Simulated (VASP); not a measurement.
# B9CN9O2 in VASP: notebook

Runs on B9CN9O2. Level: PBEsol. Tasks: single point.

Program: VASP 6.6.1. These are calculated values, not measurements. Logs are shortened: lines on timing, memory, paths and dates and some standing lists are left out, and cuts for length are marked.

## Step 1: Starting point

The cell holds a slab with vacuum, 21 atoms: a = 7.530 Å, b = 7.530 Å, c = 13.000 Å, α = 90.00°, β = 90.00°, γ = 120.00°.

The cell was built by a generator and needn't be a form met in nature.

## Step 2: Single point, PBEsol

Input file INCAR:

```
SYSTEM = B9CN9O2
ALGO     = Fast           ! electronic algorithm
EDIFF    = 1E-6           ! SCF threshold, eV
ENCUT    = 520            ! plane-wave cutoff, eV
GGA      = PS             ! functional
ISIF     = 2              ! what is computed and relaxed
ISMEAR   = -1             ! smearing method
LASPH    = .TRUE.         ! aspherical terms in the spheres
LCHARG   = .FALSE.        ! write CHGCAR
LREAL    = Auto         
LWAVE    = .FALSE.        ! write WAVECAR
NBANDS   = 60             ! bands
NELM     = 100            ! most SCF steps
PREC     = Accurate       ! precision mode
SIGMA    = 0.02           ! smearing width, eV
```

Input file KPOINTS:

```
k-points
0
G
  2 2 1
  0 0 0
```

Input file POSCAR:

```
B9CN9O2
1.0
    7.5300000000      0.0000000000      0.0000000000
   -3.7650000000      6.5211710000      0.0000000000
    0.0000000000      0.0000000000     13.0000000000
B N C O
9 9 1 2
Direct
    0.0007691458      0.0013849502      0.0638669747
    0.0008015472      0.3346638674      0.0636165215
    0.0008565910      0.6679446379      0.0637500964
    0.3341759122      0.0012830837      0.0637431597
    0.3339709894      0.3346720693      0.0640629203
    0.3341451901      0.6679936246      0.0637317818
    0.6674797864      0.0013390888      0.0636123543
    0.6676064930      0.3345424882      0.0640507114
    0.6674565395      0.6681743478      0.0640224787
    0.2230356147      0.1124558498      0.0640029713
    0.2230122964      0.4457741595      0.0635731076
    0.2230310396      0.7791083756      0.0635986204
    0.5563567485      0.1124301529      0.0635261547
    0.5563783023      0.4457746106      0.0649644325
    0.5563660832      0.7791370875      0.0635301242
    0.8896976656      0.1124411514      0.0636093622
    0.8897164429      0.4457806209      0.0634811403
    0.8896778095      0.7790979630      0.0640591173
    0.5733523704      0.4618984131      0.3235263773
    0.4814660815      0.5490793967      0.3236431730
    0.6652364508      0.3747218613      0.3240288203
```

Potentials or basis: VASP PAW PBE potentials, release 64 (B, N, C, O).

Run with:

```bash
> cat potpaw_PBE.64/B/POTCAR potpaw_PBE.64/N/POTCAR potpaw_PBE.64/C/POTCAR potpaw_PBE.64/O/POTCAR > POTCAR
> mpirun -np 1 vasp_std > vasp.out
```

OUTCAR:

```text
SYSTEM = B9CN9O2
   EDIFF = 1E-6
   ENCUT = 520
   GGA = PS
   ISIF = 2
   ISMEAR = -1
   LASPH = .TRUE.
   LREAL = Auto
   NELM = 100
   PREC = Accurate

 ion  position               nearest neighbor table
   1  0.001  0.001  0.064-  16 1.45  10 1.45  18 1.45
   2  0.001  0.335  0.064-  17 1.45  11 1.45  16 1.45
   3  0.001  0.668  0.064-  17 1.45  12 1.45  18 1.45
   4  0.334  0.001  0.064-  12 1.45  13 1.45  10 1.45
   5  0.334  0.335  0.064-  11 1.45  10 1.45  14 1.45
   6  0.334  0.668  0.064-  11 1.45  15 1.45  12 1.45
[... 10 lines left out ...]
  17  0.890  0.446  0.063-   8 1.45   3 1.45   2 1.45
  18  0.890  0.779  0.064-   9 1.45   1 1.45   3 1.45
  19  0.573  0.462  0.324-  21 1.17  20 1.17
  20  0.481  0.549  0.324-  19 1.17
  21  0.665  0.375  0.324-  19 1.17

  LATTYP: Found a hexagonal cell.
 ALAT       =     7.5300000000
 C/A-ratio  =     1.7264276228

  Lattice vectors:

 A1 = (   7.5300000000,   0.0000000000,   0.0000000000)
 A2 = (  -3.7650000000,   6.5211710000,   0.0000000000)
 A3 = (   0.0000000000,   0.0000000000,  13.0000000000)

Analysis of symmetry for initial positions (statically):
=====================================================================
 Subroutine PRICEL returns:
 Original cell was already a primitive cell.

 Routine SETGRP: Setting up the symmetry group for a
 hexagonal supercell.

 Subroutine GETGRP returns: Found  1 space group operations
 (whereof  1 operations were pure point group operations)
 out of a pool of 24 trial point group operations.

The static configuration has the point symmetry C_1 .

Analysis of symmetry for dynamics (positions and initial velocities):
=====================================================================
 Subroutine PRICEL returns:
 Original cell was already a primitive cell.

 Routine SETGRP: Setting up the symmetry group for a
 hexagonal supercell.

 Subroutine GETGRP returns: Found  1 space group operations
 (whereof  1 operations were pure point group operations)
 out of a pool of 24 trial point group operations.

The dynamic configuration has the point symmetry C_1 .

 Subroutine INISYM returns: Found  1 space group operations
 (whereof  1 operations are pure point group operations),
 and found     1 'primitive' translations

----------------------------------------------------------------------------------------

                                     Primitive cell

  volume of cell :     638.3574

  direct lattice vectors                    reciprocal lattice vectors
     7.530000000  0.000000000  0.000000000     0.132802125  0.076673346  0.000000000
    -3.765000000  6.521171000  0.000000000     0.000000000  0.153346692  0.000000000
     0.000000000  0.000000000 13.000000000     0.000000000  0.000000000  0.076923077

  length of vectors
     7.530000000  7.529999748 13.000000000     0.153346687  0.153346692  0.076923077

  position of ions in fractional coordinates (direct lattice)
     0.000769146  0.001384950  0.063866975
     0.000801547  0.334663867  0.063616522
     0.000856591  0.667944638  0.063750096
     0.334175912  0.001283084  0.063743160
     0.333970989  0.334672069  0.064062920
     0.334145190  0.667993625  0.063731782
[... 13 lines left out ...]
     0.481466082  0.549079397  0.323643173
     0.665236451  0.374721861  0.324028820

  ion indices of the primitive-cell ions
   primitive index   ion index
                 1           1
                 2           2
                 3           3
                 4           4
                 5           5
                 6           6
[... 13 lines left out ...]
                20          20
                21          21

----------------------------------------------------------------------------------------

 KPOINTS: k-points

Automatic generation of k-mesh.
 Grid dimensions read from file:
 generate k-points for:    2    2    1

 Generating k-lattice:

  Cartesian coordinates                     Fractional coordinates (reciprocal lattice)
     0.066401062  0.038336673  0.000000000     0.500000000  0.000000000  0.000000000
     0.000000000  0.076673346  0.000000000     0.000000000  0.500000000  0.000000000
     0.000000000  0.000000000  0.076923077     0.000000000  0.000000000  1.000000000

  Length of vectors
     0.076673343  0.076673346  0.076923077

  Shift w.r.t. Gamma in fractional coordinates (k-lattice)
     0.000000000  0.000000000  0.000000000

 Subroutine IBZKPT returns following result:
 ===========================================

 Found      4 irreducible k-points:

 Following reciprocal coordinates:
            Coordinates               Weight
  0.000000  0.000000  0.000000      1.000000
  0.500000  0.000000  0.000000      1.000000
  0.000000  0.500000  0.000000      1.000000
  0.500000  0.500000  0.000000      1.000000
   k-points           NKPTS =      4   k-points in BZ     NKDIM =      4   number of bands    NBANDS=     60
   number of dos      NEDOS =    301   number of ions     NIONS =     21
   total plane-waves  NPLWV = 307328
   dimension x,y,z NGX =    56 NGY =   56 NGZ =   98
   dimension x,y,z NGXF=   112 NGYF=  112 NGZF=  196
   ions per type =               9   9   1   2
   NGX,Y,Z   is equivalent  to a cutoff of  12.36, 12.36, 12.53 a.u.
   NGXF,Y,Z  is equivalent  to a cutoff of  24.73, 24.73, 25.06 a.u.
 SYSTEM =  B9CN9O2
   PREC   = accura    normal or accurate (medium, high low for compatibility)
   ISTART =      0    job   : 0-new  1-cont  2-samecut
   ICHARG =      2    charge: 1-file 2-atom 10-const
   ISPIN  =      1    spin polarized calculation?
   LNONCOLLINEAR =      F non collinear calculations
   LSORBIT =      F    spin-orbit coupling
   LASPH  =      T    aspherical Exc in radial PAW
   ENCUT  =  520.0 eV  38.22 Ry    6.18 a.u.  14.00 14.00 24.17*2*pi/ulx,y,z
   NELM   =    100;   NELMIN=  2; NELMDL= -5     # of ELM steps
   EDIFF  = 0.1E-05   stopping-criterion for ELM
   LREAL  =      T    real-space projection
   EDIFFG = 0.1E-04   stopping-criterion for IOM
   NSW    =      0    number of steps for IOM
   IBRION =     -1    ionic relax: 0-MD 1-quasi-New 2-CG
   NFREE  =      0    steps in history (QN), initial steepest desc. (CG)
   ISIF   =      2    stress and relaxation
   ISYM   =      2    0-nonsym 1-usesym 2-fastsym
   POTIM  = 0.5000    time-step for ionic-motion
   TEBEG  =    0.0;   TEEND  =   0.0 temperature during run
   PSTRESS=    0.0 pullay stress
   NELECT =      88.0000    total number of electrons
   NUPDOWN=      -1.0000    fix difference up-down
   EMIN   =  10.00;   EMAX   =-10.00  energy-range for DOS
   EFERMI =   0.00;   METHOD = LEGACY
   ISMEAR =    -1;   SIGMA  =   0.02  broadening in eV -4-tet -1-fermi 0-gaus
   EFERMI_NEDOS =   21; number of points for ismear=-14 and -15
   IALGO  =     68    algorithm
   IMIX   =      4    mixing-type and parameters
     AMIX     =   0.40;   BMIX     =  1.00
     AMIX_MAG =   1.60;   BMIX_MAG =  1.00
  volume/ion in A,a.u.               =      30.40       205.14
  Fermi-wavevector in a.u.,A,eV,Ry     =   0.845696  1.598134  9.730916  0.715202
  Thomas-Fermi vector in A             =   1.960926
   LORBIT       =      0    0 simple, 1 ext, 2 COOP (PROOUT), +10 PAW based schemes
   GGA     = PS    functional components
   LHFCALC =     F    Hartree Fock is set to
   AEXX    =    0.0000 exact exchange contribution
   IVDW    =     0    specifies the selected vdW correction
   LEPSILON=     F    determine dielectric tensor
   LRPA    =     F    only Hartree local field effects (RPA)
 non-spin polarized calculation
 RMM-DIIS sequential band-by-band and
  energy-cutoff  :      520.00
  volume of cell :      638.36
 maximum number of plane-waves:     17178
   NGX = 29   NGY = 29   NGZ = 49

 number of electron      88.0000011 magnetization

 Free energy of the ion-electron system (eV)
  ---------------------------------------------------
  ext. energy  EPLUGINS =         0.00000000
  ---------------------------------------------------
  free energy    TOTEN  =      -188.22154573 eV

  energy without entropy =     -188.22154573  energy(sigma->0) =     -188.22154573

 E-fermi :  -2.9648     XC(G=0):  -3.8972

 val. band max:       -3.4983766019   @ k =   0.0000   0.0000   0.0000
 cond. band min:       0.9708427335   @ k =   0.0000   0.0000   0.0000
 fundamental gap:      4.4692193353
 Fermi energy:        -2.9647728721

 k-point     1 :       0.0000    0.0000    0.0000
  band No.  band energies     occupation
      1     -26.7051      2.00000
      2     -25.7036      2.00000
      3     -21.0919      2.00000
      4     -19.1649      2.00000
      5     -19.1533      2.00000
      6     -19.1492      2.00000
[... 48 lines left out ...]
     55       3.5109      0.00000
     56       3.5178      0.00000

 k-point     2 :       0.5000    0.0000    0.0000
  band No.  band energies     occupation
      1     -26.7052      2.00000
      2     -25.7037      2.00000
      3     -20.5682      2.00000
      4     -20.5621      2.00000
      5     -19.5819      2.00000
      6     -19.5770      2.00000
[... 48 lines left out ...]
     55       3.1545      0.00000
     56       3.6526      0.00000

 k-point     3 :       0.0000    0.5000    0.0000
  band No.  band energies     occupation
      1     -26.7052      2.00000
      2     -25.7038      2.00000
      3     -20.5679      2.00000
      4     -20.5624      2.00000
      5     -19.5819      2.00000
      6     -19.5769      2.00000
[... 48 lines left out ...]
     55       3.1544      0.00000
     56       3.6283      0.00000

 k-point     4 :       0.5000    0.5000    0.0000
  band No.  band energies     occupation
      1     -26.7052      2.00000
      2     -25.7037      2.00000
      3     -20.5749      2.00000
      4     -20.5553      2.00000
      5     -19.5810      2.00000
      6     -19.5782      2.00000
[... 48 lines left out ...]
     55       3.2734      0.00000
     56       3.5517      0.00000
 [bands above 56 left out]

------------------------ aborting loop because EDIFF is reached ----------------------------------------

  FORCE on cell =-STRESS in cart. coord.  units (eV):
  Direction    XX          YY          ZZ          XY          YZ          ZX
  --------------------------------------------------------------------------------------
  -------------------------------------------------------------------------------------
  Total       -1.0717496     -1.9370993     -0.2372705     -0.7044498     -0.0094295      0.0036042
  in kB       -2.6899238     -4.8618163     -0.5955118     -1.7680588     -0.0236666      0.0090460
  external PRESSURE =      -2.7157506 kB  Pullay stress =       0.0000000 kB

 VOLUME and BASIS-vectors are now :
 -----------------------------------------------------------------------------
  energy-cutoff  :      520.00
  volume of cell :      638.36
      direct lattice vectors                 reciprocal lattice vectors
     7.530000000  0.000000000  0.000000000     0.132802125  0.076673346  0.000000000
    -3.765000000  6.521171000  0.000000000     0.000000000  0.153346692  0.000000000
     0.000000000  0.000000000 13.000000000     0.000000000  0.000000000  0.076923077

 POSITION                                       TOTAL-FORCE (eV/Angst)
 -----------------------------------------------------------------------------------
      0.00058      0.00903      0.83027        -0.003567      0.000975      0.000979
     -1.25397      2.18240      0.82701        -0.003719      0.002642     -0.000524
     -2.50836      4.35578      0.82875         0.005219     -0.005580     -0.000151
      2.51151      0.00837      0.82866         0.007766     -0.000851     -0.000003
      1.25476      2.18245      0.83282        -0.009390     -0.000554     -0.001790
      0.00112      4.35610      0.82851         0.000155      0.002740      0.001148
[... 13 lines left out ...]
      1.55816      3.58064      4.20736        -0.622203      0.348734      0.000465
      3.59840      2.44363      4.21237         0.624044     -0.349445      0.000454
 -----------------------------------------------------------------------------------
    total drift:                                0.003214     -0.001985      0.000218

  FREE ENERGIE OF THE ION-ELECTRON SYSTEM (eV)
  ---------------------------------------------------
  free  energy   TOTEN  =      -188.2215457274 eV

  energy  without entropy=     -188.2215457274  energy(sigma->0) =     -188.22154573
```

It took 7.5 min on 1 thread of Intel Xeon Platinum 8259CL at 2.50GHz (Skylake/Cascade Lake), shared host; peak memory 0.71 GiB.

Results:

| Property | Result |
| --- | --- |
| Free energy | -188.2215 eV |
| Largest force | 0.715 eV/Å |
| Band gap on the k mesh | 4.47 eV, direct |

Forces on the atoms (eV/Å):
```
B   -0.004  0.001  0.001
B   -0.004  0.003 -0.001
B    0.005 -0.006  0.000
B    0.008 -0.001  0.000
B   -0.009 -0.001 -0.002
B    0.000  0.003  0.001
B   -0.005  0.003  0.000
B    0.012 -0.004  0.000
B   -0.005  0.008  0.000
N   -0.001  0.004  0.004
N    0.005 -0.002 -0.002
N   -0.002  0.001  0.003
N   -0.003  0.000  0.001
N   -0.002  0.001 -0.006
N    0.003 -0.003 -0.005
N    0.003 -0.001  0.003
N   -0.002  0.001 -0.002
N   -0.002 -0.001  0.003
C    0.000 -0.004  0.002
O   -0.622  0.349  0.000
O    0.624 -0.349  0.000
```

Caveat: the k mesh is coarse (spacing up to 0.48 Å⁻¹), so the values aren't converged; the standard files for N, O and F lose accuracy on very short bonds; the PAW data sets were made with another functional, which shifts forces and pressure a little.

## Step 3: Single point, PBEsol

Input file INCAR:

```
SYSTEM = B9CN9O2
PREC     = Accurate       ! precision mode
ENCUT    = 520            ! plane-wave cutoff, eV
EDIFF    = 1E-6           ! SCF threshold, eV
ISMEAR   = -1             ! smearing method
SIGMA    = 0.02           ! smearing width, eV
LREAL    = Auto         
LASPH    = .True.         ! aspherical terms in the spheres
NELM     = 100            ! most SCF steps
ALGO     = Fast           ! electronic algorithm
ISIF     = 2              ! what is computed and relaxed
LWAVE    = .False.        ! write WAVECAR
LCHARG   = .True.         ! write CHGCAR
GGA      = PS             ! functional
LELF     = .True.         ! ELF
LVHAR    = .True.       
NBANDS   = 60             ! bands
```

Input file KPOINTS:

```
regular mesh
0
Gamma
  2 2 1
  0 0 0
```

Input file POSCAR:

```
B9CN9O2
1.0
    7.5300000000      0.0000000000      0.0000000000
   -3.7650000000      6.5211710000      0.0000000000
    0.0000000000      0.0000000000     13.0000000000
B N C O
9 9 1 2
Direct
    0.0007690638      0.0013848740      0.0638670000
    0.0008014985      0.3346638203      0.0636165385
    0.0008566328      0.6679446069      0.0637500769
    0.3341759216      0.0012830518      0.0637431538
    0.3339709775      0.3346721011      0.0640629231
    0.3341451789      0.6679936778      0.0637317692
    0.6674797374      0.0013390233      0.0636123846
    0.6676064541      0.3345425231      0.0640506923
    0.6674564828      0.6681743202      0.0640224615
    0.2230356407      0.1124558764      0.0640030000
    0.2230123488      0.4457742329      0.0635730769
    0.2230310845      0.7791083841      0.0635986154
    0.5563567569      0.1124301142      0.0635261538
    0.5563782392      0.4457745396      0.0649644615
    0.5563660067      0.7791370599      0.0635301538
    0.8896977356      0.1124411551      0.0636093846
    0.8897164987      0.4457806734      0.0634811538
    0.8896777963      0.7790979565      0.0640591538
    0.5733524293      0.4618984842      0.3235263846
    0.4814661537      0.5490794521      0.3236431538
    0.6652364694      0.3747218099      0.3240288462
```

Potentials or basis: VASP PAW PBE potentials, release 64 (B, N, C, O).

Run with:

```bash
> cat potpaw_PBE.64/B/POTCAR potpaw_PBE.64/N/POTCAR potpaw_PBE.64/C/POTCAR potpaw_PBE.64/O/POTCAR > POTCAR
> mpirun -np 1 vasp_std > vasp.out
```

It took 7.8 min on 1 thread of Intel Xeon Platinum 8259CL at 2.50GHz (Skylake/Cascade Lake), shared host; peak memory 0.72 GiB.

It converged, with:

* Free energy: -188.2215 eV
* Largest force: 0.715 eV/Å
* Band gap on the k mesh: 4.47 eV, direct

Forces on the atoms (eV/Å):
```
B   -0.004  0.001  0.001
B   -0.004  0.003 -0.001
B    0.005 -0.006  0.000
B    0.008 -0.001  0.000
B   -0.009 -0.001 -0.002
B    0.000  0.003  0.001
B   -0.005  0.003  0.000
B    0.012 -0.004  0.000
B   -0.005  0.008  0.000
N   -0.001  0.004  0.004
N    0.005 -0.002 -0.002
N   -0.002  0.001  0.003
N   -0.003  0.000  0.001
N   -0.002  0.001 -0.006
N    0.003 -0.003 -0.005
N    0.003 -0.001  0.003
N   -0.002  0.001 -0.002
N   -0.002 -0.001  0.003
C    0.000 -0.004  0.002
O   -0.622  0.349  0.000
O    0.624 -0.349  0.000
```

Levels at points of the mesh, in eV from the valence-band top:
```
           k point  band 40  band 41  band 42  band 43  band 44  band 45  band 46  band 47  band 48  band 49
(0.00, 0.00, 0.00)    -2.54    -1.33    -1.33    -0.01     0.00     4.47     4.60     4.61     5.50     5.53
(0.50, 0.00, 0.00)    -1.10    -1.08    -1.08    -1.07    -0.91     4.71     5.13     5.35     5.37     5.41
(0.00, 0.50, 0.00)    -1.10    -1.08    -1.08    -1.07    -0.91     4.71     5.13     5.36     5.37     5.41
(0.50, 0.50, 0.00)    -1.10    -1.09    -1.07    -1.06    -0.92     4.72     5.05     5.33     5.37     5.42
```

Caveat: the k mesh is coarse (spacing up to 0.48 Å⁻¹), so the values aren't converged; the standard files for N, O and F lose accuracy on very short bonds; the PAW data sets were made with another functional, which shifts forces and pressure a little.

(Part 1 of 2 ends here.)
